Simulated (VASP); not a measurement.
# V(100) in VASP

How does V(100) behave as a surface?

Method: PBE, spin-polarised from a ferromagnetic start; plane waves and PAW (V), in VASP 6.6.1.

Report form: the programs' logs are mostly left out.

## Step 1: Set-up

The cell holds 7 atoms: 7 V. Cell: a = 3.020 Å, b = 3.020 Å, c = 27.060 Å, α = 90.0°, β = 90.0°, γ = 90.0°. Vacuum lies along c.

## Step 2: Potential and states of the slab

A static run writes the electrostatic potential without exchange and correlation (LVHAR), which is flat in the vacuum and gives the level to count from. The dipole correction cancels the field that unlike faces would set up across the vacuum.

Contents of INCAR:

```
SYSTEM = V
PREC = Normal
ENCUT = 300
EDIFF = 1E-06
NELM = 120
ISMEAR = -1
SIGMA = 0.1
LREAL = .FALSE.
ALGO = Fast
GGA = PE
NBANDS = 48
ISPIN = 2
MAGMOM = 2 2 2 2 2 2 2
LASPH = .TRUE.
LMAXMIX = 4
LORBIT = 11
LWAVE = .FALSE.
LCHARG = .TRUE.
IDIPOL = 3
LDIPOL = .TRUE.
DIPOL = 0.5 0.5 0.5
LVHAR = .TRUE.
LVACPOTAV = .TRUE.
LELF = .TRUE.
NEDOS = 1500
```

Contents of POSCAR:

```
V
1.0
    3.0200000000      0.0000000000      0.0000000000
    0.0000000000      3.0200000000      0.0000000000
    0.0000000000      0.0000000000     27.0600000000
V
7
Direct
    0.0000000000      0.0000000000      0.3325942350
    0.5000000000      0.5000000000      0.3883961567
    0.0000000000      0.0000000000      0.4441980783
    0.5000000000      0.5000000000      0.5000000000
    0.0000000000      0.0000000000      0.5558019217
    0.5000000000      0.5000000000      0.6116038433
    0.0000000000      0.0000000000      0.6674057650
```

Contents of KPOINTS:

```
Automatic mesh
0
Gamma
14 14 1
0 0 0
```

PAW data sets: V (PBE family, release 64).

Command:

```bash
$ mpirun -np 2 vasp_std
```

The job ended after 5.8 min (2 MPI ranks of Intel Xeon Platinum 8375C at 2.90GHz (Ice Lake), shared host; peak memory 0.47 GiB; 11 min of CPU time).

The magnetic state follows from one typed start and may not be the lowest. With spin, VASP writes an ELF for each channel. The data set V keeps the semicore shell frozen, which is cheaper and a little less accurate.

This step gave:

* electronic cycles: 39
* electrons: 35
* free energy (TOTEN): -59.6643 eV
* energy at zero smearing: -59.4656 eV
* Fermi energy: 0.2624 eV
* moment of the cell, from the last line of the log: 1.333 μB
* metallic: yes
* DOS at the Fermi level: 12.21 states/eV/cell
* dipole moment: 0, 0, 0 e·Å
* vacuum levels: 3.923, 3.923 eV
* work functions of the upper and lower face: 3.661, 3.661 eV

Spin moment in the PAW sphere by atom:

```tsv
atom	spin moment in the PAW sphere (μB)
V1	0.995
V2	-0.330
V3	-0.117
V4	0.029
V5	-0.117
V6	-0.330
V7	0.995
```

The density of states has structure finer than the step of the table below, so its rows give means over 0.5 eV, whole bins alone (the curve runs from -7.60 to 7.97 eV). Peaks (eV: height): total up -2.27: 5.43, -0.63: 7.64, 0.03: 7.61, 2.33: 8.54; total down -2.15: 5.14, -0.57: 7.08, 2.46: 9.61; V s up -2.81: 0.741; V s down -2.81: 0.722; V p up -2.21: 0.578, -0.57: 0.791, 5.12: 0.417, 6.51: 0.425.

Means over bins of 0.060 eV. Density of states against energy, zero at the Fermi level; means over each step; 7 of 8 lines; values in states/eV/cell:

```tsv
energy (eV)	total up	total down	V s up	V s down	V p up	V p down	V d up
-7.0	2.0e-4	2.0e-4	1.7e-4	1.7e-4	0	0	0
-6.5	0.0171	0.0202	0.0143	0.0170	3.8e-4	5.1e-4	0
-6.0	0.139	0.144	0.114	0.118	0.00666	0.00738	1.1e-4
-5.5	0.249	0.246	0.191	0.188	0.0219	0.0229	0.00241
-5.0	0.361	0.362	0.257	0.259	0.0437	0.0460	0.00853
-4.5	0.467	0.436	0.303	0.285	0.0739	0.0715	0.0233
-4.0	0.708	0.691	0.406	0.398	0.130	0.131	0.0669
-3.5	0.964	0.973	0.453	0.456	0.181	0.184	0.204
-3.0	2.25	2.19	0.675	0.650	0.297	0.291	1.03
-2.5	4.23	3.69	0.688	0.622	0.444	0.410	2.64
-2.0	4.55	4.58	0.431	0.495	0.483	0.508	3.17
-1.5	4.91	4.10	0.132	0.154	0.477	0.427	3.88
-1.0	7.01	6.67	0.0631	0.0598	0.654	0.657	5.80
-0.5	7.21	6.94	0.0815	0.0873	0.756	0.863	5.82
0.0	7.03	4.95	0.0770	0.0686	0.643	0.646	5.79
0.5	4.46	4.68	0.0531	0.0496	0.421	0.394	3.52
1.0	4.34	4.73	0.0558	0.0478	0.382	0.307	3.44
1.5	5.11	6.00	0.0508	0.0537	0.314	0.278	4.38
2.0	7.59	9.08	0.0548	0.0655	0.233	0.268	6.99
2.5	8.09	8.96	0.0605	0.0615	0.176	0.192	7.54
3.0	5.35	5.38	0.0866	0.0801	0.229	0.238	4.69
3.5	2.99	2.74	0.0885	0.0716	0.201	0.191	2.24
4.0	2.23	1.86	0.114	0.0832	0.293	0.236	1.16
4.5	2.02	1.95	0.0949	0.104	0.313	0.306	0.852
5.0	2.00	1.87	0.0958	0.0962	0.372	0.330	0.753
5.5	1.71	1.68	0.0668	0.0756	0.337	0.354	0.566
6.0	1.72	1.26	0.0811	0.0610	0.336	0.264	0.461
6.5	1.89	1.58	0.0779	0.0628	0.397	0.349	0.463
7.0	1.27	1.12	0.0445	0.0383	0.256	0.241	0.302
7.5	1.14	1.18	0.0504	0.0486	0.261	0.229	0.249
```

The planar average of the electrostatic potential oscillates, so the rows of the table below give means over windows of 1.47 Å about each position, cut where the curve ends. Its maxima inside the range that stand out by 2 % of the span (Å: eV): 9.8: -5.00, 11.3: -5.04, 12.7: -5.02, 14.3: -5.02, 15.8: -5.04, 17.3: -5.00. Its minima: 9.0: -7.15, 10.5: -6.98, 12.1: -6.96, 13.5: -6.93, 15.0: -6.96, 16.6: -6.98, 18.0: -7.15.

Zero at the Fermi level. Planar average of the electrostatic potential against height; means over each step:

```tsv
height (Å)	planar average of the electrostatic potential (eV)
0.73	3.66
2.21	3.66
3.68	3.66
5.15	3.65
6.62	3.38
8.09	-1.12
9.55	-6.03
11.03	-5.98
12.50	-5.96
13.97	-5.94
15.44	-5.98
16.91	-5.98
18.38	-4.64
19.85	2.68
21.32	3.62
22.79	3.66
24.26	3.66
25.73	3.66
```

Density of states in the PAW spheres, an atom over height of the layer and energy from the Fermi level.

Ten even steps from '0' (0.00 states/eV) to '9' (2.07 states/eV), each cell a mean:
```
9444449
9668669
8799978
8899988
7878787
5644465
5654565
4655564
2444442
1222221
0111110
0000000
0000000
0000000
0000000
0000000
0000000
0000000
0000000
0000000
0000000
0000000
```
Columns: height of the layer (Å) from 9 to 18.1; rows upwards: energy from the Fermi level (eV) from -7.9 to 0.5.

Force by atom:

```tsv
atom	x (eV/Å)	y (eV/Å)	z (eV/Å)	size
V1	0.00	0.00	1.13	1.13
V2	0.00	0.00	-0.58	0.58
V3	0.00	0.00	-0.23	0.23
V4	0.00	0.00	0.00	0.00
V5	0.00	0.00	0.23	0.23
V6	0.00	0.00	0.58	0.58
V7	0.00	0.00	-1.13	1.13
```

Spin density in the ca plane at fractional y = 0.000, with atoms of V within 0.2 Å of it.

Values in e/Å³, 5 rows by 16 columns, each cell a mean:
```
 0.01  0.21  0.33  0.02 -0.02 -0.03  0.00 -0.02 -0.03  0.00  0.16  0.37  0.04  0.00  0.00  0.00
 0.01  0.04  0.04  0.00 -0.01  0.00  0.00  0.00  0.00 -0.01  0.02  0.05  0.02  0.00  0.00  0.00
 0.01  0.02  0.01 -0.01  0.00  0.00  0.00  0.00  0.00 -0.01  0.00  0.02  0.01  0.00  0.00  0.00
 0.01  0.07  0.09  0.00 -0.01 -0.01  0.00  0.00 -0.01 -0.01  0.05  0.11  0.02  0.00  0.00  0.00
 0.01  0.27  0.45  0.02 -0.02 -0.05  0.00 -0.02 -0.04  0.00  0.21  0.49  0.04  0.00  0.00  0.00
```
Columns run along c (16.0 Å, from fractional 0.26 to 0.85 of the cell), rows up along a (3.0 Å). Atoms in or near the plane, at fractional coordinates: V at (0.33, 0.00), V at (0.44, 0.00), V at (0.56, 0.00), V at (0.67, 0.00).

Valence density in the ca plane at fractional y = 0.000, with atoms of V within 0.2 Å of it. It is the smooth field of the valence electrons, not physical close to the nuclei.

Ten even steps from '0' (0.0 e/Å³) to '9' (2.1 e/Å³), each cell a mean:
```
00014873111136751111258621111477400000000000
00001331111112321111123211111233100000000000
00000111111111111111111111111111000000000000
00000011111111111111111111111110000000000000
00000011111111111111111111111110000000000000
00001111111111111111111111111111000000000000
00003552111124531111145421111355200000000000
00015984111138951111269721111499510000000000
```
Columns run along c (16.0 Å, from fractional 0.26 to 0.85 of the cell), rows up along a (3.0 Å). Atoms in or near the plane, at fractional coordinates: V at (0.33, 0.00), V at (0.44, 0.00), V at (0.56, 0.00), V at (0.67, 0.00).

ELF of up spins in the ca plane at fractional y = 0.000, with atoms of V within 0.2 Å of it. It is the smooth field of the valence electrons, not physical close to the nuclei.

Ten even steps from '0' (0.00) to '9' (0.56), each cell a mean:
```
11110001487200002684100014872000011111000000
22221013798521025897310136985211122221000000
34433356898864358999743478888643334321100000
45555789878998799989987899789986555432100000
34444568888975579999865689888764444432100000
23222125799641136998521257986321223321000000
22110002587310013795200025973100111211000000
11100000476200001573000003862000011111000000
```
Columns run along c (16.0 Å, from fractional 0.26 to 0.85 of the cell), rows up along a (3.0 Å). Atoms in or near the plane, at fractional coordinates: V at (0.33, 0.00), V at (0.44, 0.00), V at (0.56, 0.00), V at (0.67, 0.00).

The map of layer states is cut here 0.5 eV above the Fermi level, so it leaves out the states above that.

The vacuum level lies 3.66 eV above the Fermi level at the upper face; both faces agree, as the slab has next to no dipole.

The program found no field-free point at its default tolerance, but its printed level agrees with the flat part of the planar average.

On this mesh the fine structure of the density of states is sampling noise, and high empty states may be cut by the number of bands.

## Step 3: Putting the energies together

This step: slab, PBE; plane waves and PAW (VASP 6.6.1).

No new run; the numbers come from the runs before.

## Step 4: Slab, other settings: ALGO = "Normal"

This step: PBE, spin-polarised from a ferromagnetic start; plane waves and PAW (V) (VASP 6.6.1).

The run is repeated with some settings moved, to see what they change.

Contents of INCAR:

```
SYSTEM = V
PREC = Normal
ENCUT = 300
EDIFF = 1E-06
NELM = 120
ISMEAR = -1
SIGMA = 0.1
LREAL = .FALSE.
ALGO = Normal
GGA = PE
NBANDS = 37
ISPIN = 2
MAGMOM = 2 2 2 2 2 2 2
LASPH = .TRUE.
LMAXMIX = 4
LORBIT = 11
LWAVE = .FALSE.
LCHARG = .FALSE.
KPAR = 2
IDIPOL = 3
LDIPOL = .TRUE.
DIPOL = 0.5 0.5 0.5
LVHAR = .TRUE.
LVACPOTAV = .TRUE.
KSPACING = 0.3
```

POSCAR is that of step 2.

KPOINTS is that of step 2.

Command:

```bash
$ mpirun -np 2 vasp_std
```

Run time: 6.1 min. Hardware: 2 MPI ranks; peak memory 0.61 GiB.

ALGO acts on the way to self-consistency or on speed; a fully converged result doesn't depend on them, though slow mixing can meet EDIFF with the stress still off.

This step gave:

- electronic cycles: 47
- Fermi energy: 0.2613 eV
- moment of the cell, from the last line of the log: 1.331 μB
- vacuum levels: 3.924, 3.924 eV
- work functions of the upper and lower face: 3.663, 3.663 eV

Force by atom:

```tsv
atom	x (eV/Å)	y (eV/Å)	z (eV/Å)	size
V1	0.00	0.00	1.13	1.13
V2	0.00	0.00	-0.58	0.58
V3	0.00	0.00	-0.23	0.23
V4	0.00	0.00	0.00	0.00
V5	0.00	0.00	0.23	0.23
V6	0.00	0.00	0.58	0.58
V7	0.00	0.00	-1.13	1.13
```

Settings moved on purpose: ALGO = Normal.

Against the run that it repeats, NBANDS also differs.

The two runs compared:

```tsv
quantity	this run	the run it repeats	difference
energy at zero smearing (eV)	-59.466	-59.466	-1.4e-5
free energy (TOTEN) (eV)	-59.664	-59.664	-6.5e-6
Fermi energy (eV)	0.2613	0.2624	-0.00110
moment of the cell, from the last line of the log (μB)	1.3306	1.3331	-0.00250
electronic cycles	47	39	8
```

The energy stays within 0.1 meV an atom.

## Step 5: Results

```
work function of the clean slab : 3.66 eV
```

The work function is 3.66 eV at both faces. The largest moment is 0.99 μB. No atom was relaxed. The cell in the plane was kept as given and was not relaxed here.

[Lines on the potential files, build, host, timing and source positions are cut from VASP's logs without a mark.]

[Logs are printed without paths, hosts, clocks, repeated set-up lines and the standing remarks that a program may print on its own settings, such as how far it seeks lower states.]

[Hosts, paths, dates, database ids (printed as entryN), source tags and the programs' standing remarks are cut or masked in the printed files.]

[Runs that stopped without an error message from VASP are left out.]

[In band tables of VASP the shares of atoms and orbitals are scaled to a sum of 1 inside the atoms' spheres.]
